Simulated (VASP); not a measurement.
A convergence study with VASP on PbTe (rock salt): a few settings are varied, all else stays as given below, so the limit is that of these other settings. The cell's lengths are 1 % over those of the tabulated start and one atom is moved, so it is off equilibrium.

```xyz
2
Lattice="0.0000 3.2623 3.2623 3.2623 0.0000 3.2623 3.2623 3.2623 0.0000" Properties=species:S:1:pos:R:3 pbc="T T T"
Te     3.2623     3.2623     3.2623
Pb     0.0606     0.0000     0.0000
```

Calculation: PBEsol GGA, VASP's PBE PAW potentials (set 64) (plane waves; VASP). The last row used: LREAL = Auto, 600 eV cut-off, 6×6×6 Γ-centred mesh, Gaussian smearing of 0.050 eV, potentials Te Pb_d.

| setting | E (eV/atom) | pressure (GPa) | plane waves |
|---|---|---|---|
| ENCUT = 300, LREAL = .FALSE., PREC = Normal | -4.1243 | -1.79 | 869 |
| ENCUT = 400, LREAL = .FALSE., PREC = Normal | -4.1237 | -1.55 | 1283 |
| ENCUT = 500, LREAL = .FALSE., PREC = Normal | -4.1237 | -1.54 | 1807 |
| ENCUT = 600, LREAL = .FALSE., PREC = Normal | -4.1238 | -1.51 | 2332 |
| ENCUT = 500, LREAL = .FALSE., PREC = Accurate | -4.1237 | -1.54 | 1807 |
| ENCUT = 600, LREAL = .FALSE., PREC = Accurate | -4.1238 | -1.51 | 2332 |
| ENCUT = 300, LREAL = Auto, PREC = Normal | -4.1241 | -1.86 | 869 |
| ENCUT = 400, LREAL = Auto, PREC = Normal | -4.1245 | -1.50 | 1283 |
| ENCUT = 500, LREAL = Auto, PREC = Normal | -4.1249 | -1.50 | 1807 |
| ENCUT = 600, LREAL = Auto, PREC = Normal | [?] | [?] | 2332 |
| ENCUT = 300, LREAL = Auto, PREC = Accurate | -4.1252 | -1.78 | 869 |
| ENCUT = 400, LREAL = Auto, PREC = Accurate | -4.1234 | -1.54 | 1283 |
| ENCUT = 500, LREAL = Auto, PREC = Accurate | -4.1247 | -1.55 | 1807 |
| ENCUT = 600, LREAL = Auto, PREC = Accurate | [?] | [?] | 2332 |

With LREAL = Auto the projectors are applied in real space, which adds a small error that depends on the cut-off and PREC and needn't shrink steadily, so the last digits of these energies can only be estimated. Fill in the missing entries approximately.

- ENCUT = 600, LREAL = Auto, PREC = Accurate, E (eV/atom): -4.1246
- ENCUT = 600, LREAL = Auto, PREC = Accurate, pressure (GPa): -1.46
- ENCUT = 600, LREAL = Auto, PREC = Normal, E (eV/atom): -4.1257
- ENCUT = 600, LREAL = Auto, PREC = Normal, pressure (GPa): -1.47

Left out are rungs that failed or repeat a setting and relaxations that didn't move; long series are thinned to 24 rows.

The compound is PbTe in the rock salt structure. The cell was not relaxed at this level, it is distorted from the ideal structure.
